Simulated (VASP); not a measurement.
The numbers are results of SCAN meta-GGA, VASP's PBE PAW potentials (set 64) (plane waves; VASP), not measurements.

The input files of a VASP run:

POSCAR:
```
Mg3Sb2
1
    2.3252111921    -4.0273840851     0.0000000000
    2.3252111921     4.0273840851     0.0000000000
    0.0000000000     0.0000000000     7.3582347342
Mg Sb
3 2
Direct
  0.0000000000   0.0000000000   0.0000000000
  0.3333330000   0.6666670000   0.6334649381
  0.6666670000   0.3333330000   0.3665350619
  0.3333330000   0.6666670000   0.2274893333
  0.6666670000   0.3333330000   0.7725106667
```

**INCAR**
```
ALGO  =  Normal
EDIFF  =  1E-7
EDIFFG  =  -0.01
ENCUT  =  520
IBRION  =  2
ISIF  =  4
ISMEAR  =  0
LASPH  =  .True.
LCHARG  =  .False.
LMAXMIX  =  4
LMIXTAU  =  .True.
LREAL  =  .False.
LWAVE  =  .False.
METAGGA  =  SCAN
NELM  =  100
NSW  =  30
PREC  =  Accurate
SIGMA  =  0.05
SYSTEM  =  Mg3Sb2
```

**KPOINTS**
```
K-points
0
G
 6 6 3
0 0 0
```

POTCAR, in this order: Mg Sb (PBE.64 set). Program: vasp_std.

What VASP printed:

**OSZICAR**
```
       N       E                     dE             d eps       ncg     rms          rms(c)
DAV:   1    -0.249210863496E+02   -0.24921E+02   -0.53985E+03   408   0.105E+03
DAV:   2    -0.887527506052E+02   -0.63832E+02   -0.59245E+02   520   0.140E+02
DAV:   3    -0.934076639499E+02   -0.46549E+01   -0.44613E+01   528   0.409E+01
DAV:   4    -0.935068800860E+02   -0.99216E-01   -0.98891E-01   492   0.647E+00
DAV:   5    -0.935083504580E+02   -0.14704E-02   -0.14703E-02   496   0.100E+00    0.346E+00
DAV:   6    -0.919801435936E+02    0.15282E+01   -0.15452E+00   424   0.769E+00    0.215E+00
DAV:   7    -0.912007019978E+02    0.77944E+00   -0.40102E-01   428   0.592E+00    0.112E+00
DAV:   8    -0.913092424510E+02   -0.10854E+00   -0.46598E-01   444   0.632E+00    0.500E-01
DAV:   9    -0.913750851941E+02   -0.65843E-01   -0.16854E-01   408   0.616E+00    0.332E-01
DAV:  10    -0.913696543518E+02    0.54308E-02   -0.92710E-02   416   0.372E+00    0.734E-02
DAV:  11    -0.913808829560E+02   -0.11229E-01   -0.13921E-01   408   0.617E+00    0.118E-01
DAV:  12    -0.913880628723E+02   -0.71799E-02   -0.23334E-02   416   0.212E+00    0.584E-02
DAV:  13    -0.913880481202E+02    0.14752E-04   -0.17859E-04   508   0.112E-01    0.541E-02
DAV:  14    -0.913880508777E+02   -0.27575E-05   -0.11936E-05   428   0.440E-02    0.569E-02
DAV:  15    -0.913883136619E+02   -0.26278E-03   -0.13948E-03   416   0.604E-01    0.589E-02
DAV:  16    -0.913882191959E+02    0.94466E-04   -0.17959E-03   408   0.642E-01    0.668E-02
DAV:  17    -0.913881839954E+02    0.35200E-04   -0.82118E-05   432   0.134E-01    0.669E-02
DAV:  18    -0.913881861087E+02   -0.21133E-05   -0.27536E-06   484   0.286E-02    0.686E-02
DAV:  19    -0.913881982506E+02   -0.12142E-04   -0.22184E-04   408   0.208E-01    0.419E-02
DAV:  20    -0.913881878638E+02    0.10387E-04   -0.21022E-04   408   0.232E-01    0.275E-02
DAV:  21    -0.913882430566E+02   -0.55193E-04   -0.42459E-04   408   0.332E-01    0.195E-02
DAV:  22    -0.913881678549E+02    0.75202E-04   -0.18824E-04   408   0.212E-01    0.121E-02
DAV:  23    -0.913881452325E+02    0.22622E-04   -0.44435E-05   420   0.884E-02    0.178E-03
DAV:  24    -0.913881492659E+02   -0.40334E-05   -0.21969E-06   452   0.217E-02    0.116E-03
DAV:  25    -0.913881473804E+02    0.18854E-05   -0.26188E-06   420   0.190E-02    0.274E-03
DAV:  26    -0.913881450731E+02    0.23073E-05   -0.26758E-06   416   0.262E-02    0.159E-03
DAV:  27    -0.913881455417E+02   -0.46865E-06   -0.36362E-07   432   0.100E-02    0.994E-04
DAV:  28    -0.913881466800E+02   -0.11383E-05   -0.41956E-07   424   0.109E-02    0.383E-04
DAV:  29    -0.913881475323E+02   -0.85225E-06   -0.12712E-07   300   0.561E-03    0.107E-04
DAV:  30    -0.913881480720E+02   -0.53979E-06   -0.95960E-08   268   0.512E-03    0.147E-04
DAV:  31    -0.913881478570E+02    0.21507E-06   -0.25652E-08   216   0.250E-03    0.717E-05
DAV:  32    -0.913881477730E+02    0.84016E-07   -0.22912E-09   216   0.727E-04
   1 F= -.91388148E+02 E0= -.91388148E+02  d E =-.913881E+02
       N       E                     dE             d eps       ncg     rms          rms(c)
DAV:   1    -0.913898119739E+02   -0.16641E-02   -0.35501E-02   432   0.131E+00    0.466E-02
DAV:   2    -0.913899796386E+02   -0.16766E-03   -0.19421E-03   428   0.431E-01    0.244E-02
DAV:   3    -0.913899848581E+02   -0.52195E-05   -0.33966E-04   444   0.262E-01    0.891E-03
DAV:   4    -0.913900151095E+02   -0.30251E-04   -0.15252E-04   432   0.159E-01    0.497E-03
DAV:   5    -0.913899945629E+02    0.20547E-04   -0.96903E-05   412   0.142E-01    0.232E-03
DAV:   6    -0.913899949375E+02   -0.37461E-06   -0.35121E-05   408   0.867E-02    0.149E-03
DAV:   7    -0.913900025429E+02   -0.76054E-05   -0.48528E-05   408   0.121E-01    0.561E-04
DAV:   8    -0.913899957620E+02    0.67808E-05   -0.44771E-05   408   0.115E-01    0.282E-04
DAV:   9    -0.913899952341E+02    0.52786E-06   -0.13632E-05   408   0.622E-02    0.197E-04
DAV:  10    -0.913899941736E+02    0.10606E-05   -0.54544E-06   416   0.389E-02    0.993E-05
DAV:  11    -0.913899942135E+02   -0.39964E-07   -0.16644E-07   392   0.553E-03
   2 F= -.91389994E+02 E0= -.91389994E+02  d E =-.184644E-02
       N       E                     dE             d eps       ncg     rms          rms(c)
DAV:   1    -0.913907648861E+02   -0.77071E-03   -0.22057E-01   432   0.327E+00    0.118E-01
DAV:   2    -0.913917563573E+02   -0.99147E-03   -0.12054E-02   436   0.107E+00    0.609E-02
DAV:   3    -0.913918201077E+02   -0.63750E-04   -0.20780E-03   436   0.649E-01    0.225E-02
DAV:   4    -0.913919494897E+02   -0.12938E-03   -0.92210E-04   432   0.399E-01    0.123E-02
DAV:   5    -0.913918698739E+02    0.79616E-04   -0.60199E-04   412   0.355E-01    0.570E-03
DAV:   6    -0.913918558561E+02    0.14018E-04   -0.19866E-04   408   0.198E-01    0.380E-03
DAV:   7    -0.913918634878E+02   -0.76318E-05   -0.12670E-04   416   0.194E-01    0.155E-03
DAV:   8    -0.913918543695E+02    0.91183E-05   -0.11175E-04   408   0.183E-01    0.715E-04
DAV:   9    -0.913918570950E+02   -0.27255E-05   -0.80760E-05   408   0.155E-01    0.439E-04
DAV:  10    -0.913918508466E+02    0.62484E-05   -0.66290E-05   408   0.139E-01    0.319E-04
DAV:  11    -0.913918484044E+02    0.24422E-05   -0.62991E-06   440   0.407E-02    0.149E-04
DAV:  12    -0.913918479026E+02    0.50184E-06   -0.35066E-07   420   0.103E-02    0.778E-05
DAV:  13    -0.913918479414E+02   -0.38860E-07   -0.15076E-08   216   0.184E-03
   3 F= -.91391848E+02 E0= -.91391848E+02  d E =-.370017E-02
       N       E                     dE             d eps       ncg     rms          rms(c)
DAV:   1    -0.913920401747E+02   -0.19227E-03   -0.70217E-03   476   0.557E-01    0.306E-02
DAV:   2    -0.913920220976E+02    0.18077E-04   -0.47324E-04   420   0.206E-01    0.182E-02
DAV:   3    -0.913920170444E+02    0.50532E-05   -0.24298E-04   456   0.197E-01    0.644E-03
DAV:   4    -0.913920246862E+02   -0.76418E-05   -0.16083E-04   412   0.157E-01    0.402E-03
DAV:   5    -0.913920282219E+02   -0.35357E-05   -0.14859E-04   408   0.169E-01    0.216E-03
DAV:   6    -0.913920151521E+02    0.13070E-04   -0.63625E-05   408   0.116E-01    0.100E-03
DAV:   7    -0.913920132079E+02    0.19442E-05   -0.82031E-06   432   0.486E-02    0.438E-04
DAV:   8    -0.913920137711E+02   -0.56320E-06   -0.74508E-06   408   0.474E-02    0.217E-04
DAV:   9    -0.913920140754E+02   -0.30431E-06   -0.16282E-05   408   0.697E-02    0.197E-04
DAV:  10    -0.913920122141E+02    0.18613E-05   -0.68721E-06   408   0.450E-02    0.682E-05
DAV:  11    -0.913920124815E+02   -0.26741E-06   -0.13878E-07   336   0.608E-03    0.331E-05
DAV:  12    -0.913920125831E+02   -0.10159E-06   -0.62910E-09   208   0.926E-04    0.232E-05
DAV:  13    -0.913920125058E+02    0.77267E-07   -0.96582E-09   208   0.164E-03
   4 F= -.91392013E+02 E0= -.91392013E+02  d E =-.164564E-03
```

File OUTCAR:
```
------------------------ aborting loop because EDIFF is reached ----------------------------------------
  FORCE on cell =-STRESS in cart. coord.  units (eV):
  Direction    XX          YY          ZZ          XY          YZ          ZX
  --------------------------------------------------------------------------------------
  Total       -2.0158399     -2.0158400     -2.0539524      0.0000000      0.0000000      0.0000000
  in kB      -23.4356782    -23.4356797    -23.8787649      0.0000000      0.0000000      0.0000000
  external PRESSURE =     -23.5833743 kB  Pullay stress =       0.0000000 kB
  volume of cell :      137.81
      direct lattice vectors                 reciprocal lattice vectors
     2.319736692 -4.017901939  0.000000000     0.215541704 -0.124443057 -0.000000000
     2.319736692  4.017901939 -0.000000000     0.215541704  0.124443057  0.000000000
     0.000000000 -0.000000000  7.393006145    -0.000000000  0.000000000  0.135262974
 POSITION                                       TOTAL-FORCE (eV/Angst)
 -----------------------------------------------------------------------------------
      2.31974     -4.01790      0.00000         0.000000     -0.000000      0.000000
      2.31974      1.33930      4.68355         0.000000     -0.000000      0.002691
      2.31974     -1.33930      2.70946         0.000000      0.000000     -0.002691
      2.31974      1.33930      1.70675         0.000000      0.000000      0.002827
      2.31974     -1.33930      5.68626        -0.000000      0.000000     -0.002827
 -----------------------------------------------------------------------------------
    total drift:                               -0.000000     -0.000000      0.000000
  FREE ENERGIE OF THE ION-ELECTRON SYSTEM (eV)
  ---------------------------------------------------
  free  energy   TOTEN  =       -91.3920125058 eV

  energy  without entropy=      -91.3920125058  energy(sigma->0) =      -91.39201251

 reached required accuracy - stopping structural energy minimisation
```
(Selected blocks of OUTCAR.)

### CONTCAR
```
Mg3Sb2
   1.00000000000000
     2.3197366922499212   -4.0179019393346893    0.0000000000000000
     2.3197366922499212    4.0179019393346893   -0.0000000000000000
     0.0000000000000000   -0.0000000000000000    7.3930061454748133
  Mg              Sb
     3     2
Direct
     1.0000000000000000    0.0000000000000000    0.0000000000000000
     0.3333330000000032    0.6666669999999968    0.6335105355502352
     0.6666669999999968    0.3333330000000032    0.3664894644497648
     0.3333330000000032    0.6666669999999968    0.2308600261335746
     0.6666669999999968    0.3333330000000032    0.7691399738664254
```

**OUTCAR**
```
 val. band max:        3.9136282711   @ k =   0.0000   0.0000   0.0000

 cond. band min:       4.4331631993   @ k =   0.5000   0.0000   0.3333


 Fermi energy:         4.1617176932

 k-point     1 :       0.0000    0.0000    0.0000
  band No.  band energies     occupation
      1      -6.5049      2.00000
      2      -5.3461      2.00000
      3      -0.8878      2.00000
      4       2.8588      2.00000
      5       2.8589      2.00000
      6       3.5536      2.00000
      7       3.5536      2.00000
      8       3.9136      2.00000
      9       5.2125      0.00000
     10       5.5092      0.00000
     11       7.2543      0.00000
     12       7.2543      0.00000

 k-point     2 :       0.1667    0.0000    0.0000
  band No.  band energies     occupation
      1      -6.3205      2.00000
      2      -5.2405      2.00000
      3      -0.6488      2.00000
      4       1.5256      2.00000
      5       2.2854      2.00000
      6       2.4315      2.00000
      7       3.4821      2.00000
      8       3.6678      2.00000
      9       5.8954      0.00000
     10       6.3134      0.00000
     11       7.1225      0.00000
     12       7.5667      0.00000

 k-point     3 :       0.3333    0.0000    0.0000
  band No.  band energies     occupation
      1      -5.8415      2.00000
      2      -5.0540      2.00000
      3      -0.1269      2.00000
      4       0.1344      2.00000
      5       0.8353      2.00000
      6       1.8910      2.00000
      7       2.7477      2.00000
      8       3.1801      2.00000
      9       4.9795      0.00000
     10       6.2943      0.00000
     11       6.6418      0.00000
     12       7.2269      0.00000

 k-point     4 :       0.5000    0.0000    0.0000
  band No.  band energies     occupation
      1      -5.4521      2.00000
      2      -5.0565      2.00000
      3      -0.6464      2.00000
      4       0.2024      2.00000
      5       0.7913      2.00000
      6       1.6847      2.00000
...
```

Unless said otherwise, spin-orbit coupling is left out, though it shifts the bands of the heavy elements here.

The compound is Mg3Sb2 in the a-la2o3 structure. This cell is one point of a volume scan, at 1.06 of the reference volume. Symmetry was kept, so distortions that lower it aren't found.
